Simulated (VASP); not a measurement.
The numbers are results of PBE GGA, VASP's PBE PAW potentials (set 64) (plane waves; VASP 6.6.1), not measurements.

VASP input:

INCAR:
```
SYSTEM = Sn
PREC = Accurate
ENCUT = 350
EDIFF = 1E-6
NELM = 100
ALGO = Normal
LREAL = .FALSE.
LASPH = .TRUE.
ISMEAR = 0
SIGMA = 0.05
GGA = PE
LMAXMIX = 4
LWAVE = .FALSE.
LCHARG = .FALSE.
ICHARG = 11
```

**KPOINTS**
```
k-points along high-symmetry lines
15
Line-mode
Reciprocal
  0.000000   0.000000   0.000000 ! GAMMA
  0.500000   0.000000   0.500000 ! X

  0.500000   0.000000   0.500000 ! X
  0.625000   0.250000   0.625000 ! U

  0.375000   0.375000   0.750000 ! K
  0.000000   0.000000   0.000000 ! GAMMA

  0.000000   0.000000   0.000000 ! GAMMA
  0.500000   0.500000   0.500000 ! L

  0.500000   0.500000   0.500000 ! L
  0.500000   0.250000   0.750000 ! W

  0.500000   0.250000   0.750000 ! W
  0.500000   0.000000   0.500000 ! X
```

**POSCAR**
```
Sn
6.635620
  0.0000000000   0.5000000096   0.5000000096
  0.5000000096   0.0000000000   0.5000000096
  0.5000000096   0.5000000096   0.0000000000
Sn
2
Cartesian
  1.0000000191   1.0000000191   1.0000000191
  0.2500000048   0.2500000048   0.2500000048
```

POTCAR, in this order: Sn_d (PBE.64 set). Program: vasp_std. Read from the step before: CHGCAR.

Output

OSZICAR:
```
       N       E                     dE             d eps       ncg     rms          rms(c)
DAV:   1     0.185676411361E+03    0.18568E+03   -0.12440E+04  3250   0.174E+03
DAV:   2     0.109794642991E+02   -0.17470E+03   -0.17299E+03  3250   0.379E+02
DAV:   3    -0.584852415548E+01   -0.16828E+02   -0.16600E+02  3668   0.133E+02
DAV:   4    -0.636256288195E+01   -0.51404E+00   -0.51080E+00  3566   0.251E+01
DAV:   5    -0.638249605624E+01   -0.19933E-01   -0.19927E-01  4386   0.444E+00
DAV:   6    -0.638305278430E+01   -0.55673E-03   -0.55672E-03  3820   0.615E-01
DAV:   7    -0.638307868278E+01   -0.25898E-04   -0.25898E-04  4522   0.116E-01
DAV:   8    -0.638307947065E+01   -0.78786E-06   -0.78786E-06  2776   0.165E-02
   1 F= -.63830795E+01 E0= -.63810860E+01  d E =-.398701E-02
```

OUTCAR:
```
 val. band max:        4.9967179366   @ k =   0.0536   0.0536   0.1071

 cond. band min:       5.0264579507   @ k =   0.3214   0.3214   0.3214



 k-point     1 :       0.0000    0.0000    0.0000
  band No.  band energies     occupation
      1     -16.5879      2.00000
      2     -16.5879      2.00000
      3     -16.5879      2.00000
      4     -16.5377      2.00000
      5     -16.5377      2.00000
      6     -16.2790      2.00000
      7     -16.2790      2.00000
      8     -16.2790      2.00000
      9     -16.2759      2.00000
     10     -16.2759      2.00000
     11      -5.2086      2.00000
     12       3.8747      2.00000
     13       5.0528      0.31571
     14       5.0528      0.31571
     15       5.0528      0.31569
     16       7.1134      0.00000
     17       7.1134      0.00000
     18       7.1134      0.00000

 k-point     2 :       0.0357    0.0000    0.0357
  band No.  band energies     occupation
      1     -16.5888      2.00000
      2     -16.5886      2.00000
      3     -16.5886      2.00000
      4     -16.5368      2.00000
      5     -16.5351      2.00000
      6     -16.2888      2.00000
      7     -16.2781      2.00000
      8     -16.2781      2.00000
      9     -16.2767      2.00000
     10     -16.2680      2.00000
     11      -5.1932      2.00000
     12       3.6726      2.00000
     13       4.9779      1.73550
     14       4.9779      1.73549
     15       5.2489      0.00000
     16       7.0621      0.00000
     17       7.2079      0.00000
     18       7.2079      0.00000

 k-point     3 :       0.0714    0.0000    0.0714
  band No.  band energies     occupation
      1     -16.5909      2.00000
      2     -16.5908      2.00000
      3     -16.5908      2.00000
      4     -16.5343      2.00000
      5     -16.5281      2.00000
      6     -16.3020      2.00000
      7     -16.2793      2.00000
      8     -16.2755      2.00000
      9     -16.2755      2.00000
     10     -16.2610      2.00000
...
```

The printed band edges seem to leave a small gap, but there is none: the partly filled triplet at Γ (5.0528 eV) lies above the printed conduction band minimum on the line from Γ to L, so this run gives a metal.

The density is held fixed in this step, so its total energy and stress have no physical meaning. Unless said otherwise, spin-orbit coupling is left out, though it shifts the bands of the heavy elements here.

The compound is Sn in the diamond structure, grey tin, stable below 13 °C. It was relaxed first, which changed the volume by +7 %.
